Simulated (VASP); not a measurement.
A convergence study with VASP on ZrB₂ (AlB2 type): one setting is varied, all else stays as given below, so the limit is that of these other settings. The cell's lengths are 1 % over those of the tabulated start and one atom is moved, so it is off equilibrium.

```xyz
3
Lattice="1.6009 -2.7728 0.0000 1.6009 2.7728 0.0000 0.0000 0.0000 3.5653" Properties=species:S:1:pos:R:3 pbc="T T T"
Zr     0.0000     0.0000     0.0000
B      1.6009     0.9243     1.7827
B      1.6614    -0.9243     1.7827
```

Method: PBE GGA, VASP's PBE PAW potentials (set 64) (plane waves; VASP). The tightest run used: 1000 eV cut-off, 12×12×10 Γ-centred mesh, first-order Methfessel-Paxton smearing of 0.10 eV, potentials Zr_sv B.

| setting | E (eV/atom) | pressure (GPa) | largest force (eV/Å) | plane waves |
|---|---|---|---|---|
| ENCUT = 250 | -8.2739 | -9.02 | 0.804 | 294 |
| ENCUT = 300 | -8.3045 | -7.02 | 0.808 | 388 |
| ENCUT = 350 | -8.3119 | -6.08 | 0.817 | 486 |

### Question
These are the cheaper rows. Estimate the results at ENCUT = 1000, and how far the last row shown lies from them.

### Answer

| quantity | tightest run | last row shown is off by |
|---|---|---|
| E (eV/atom) | -8.3147 | 0.0028 |
| pressure (GPa) | -5.38 | -0.70 |
| largest force (eV/Å) | 0.815 | 0.002 |

Left out are rungs that failed or repeat a setting and relaxations that didn't move; long series are thinned to 24 rows.

The compound is ZrB2 in the AlB2 type structure. The cell was not relaxed at this level, it is distorted from the ideal structure.
